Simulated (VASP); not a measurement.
KFeNiS2 (a cell with a defect), 5 atoms in the cell. The cell holds a defect, 5 atoms: a = 3.791 Å, b = 3.737 Å, c = 7.143 Å, α = 73.82°, β = 76.59°, γ = 90.42°. The cell was built by a generator and needn't be a form met in nature.

```yaml
Program: VASP 6.6.1
Task: single point
Functional: r2SCAN
Potentials_or_basis: VASP PAW PBE potentials, release 64 (S, K_sv, Ni, Fe)
Cutoff: 520 eV
k_mesh: 5 × 5 × 3, shifted
Occupations: fermi-dirac, width 0.1 eV
Spin: no spin polarisation
Dipole_correction: no
Further_INCAR_settings: ALGO = Normal; EDIFF = 1e-06; NBANDS = 28
```

Potentials or basis: VASP PAW PBE potentials, release 64 (S, K_sv, Ni, Fe).

The run is started by

```bash
$ cat potpaw_PBE.64/S/POTCAR potpaw_PBE.64/K_sv/POTCAR potpaw_PBE.64/Ni/POTCAR potpaw_PBE.64/Fe/POTCAR > POTCAR
$ cp INCAR.step1 INCAR
$ mpirun -np 1 vasp_std > vasp.out
$ cp INCAR.step2 INCAR
$ mpirun -np 1 vasp_std > vasp.out
```

Hardware: 1 thread of Intel(R) Xeon(R) Platinum 8175M CPU @ 2.50GHz (Skylake/Cascade Lake), with other jobs on the host.

**Question.** How long does it take, and how much memory?

**Answer.** It took 9.6 min on 1 thread of Intel(R) Xeon(R) Platinum 8175M CPU @ 2.50GHz (Skylake/Cascade Lake), with other jobs on the host, peak memory 0.28 GiB. Counts: scf iterations 14, k points 38.
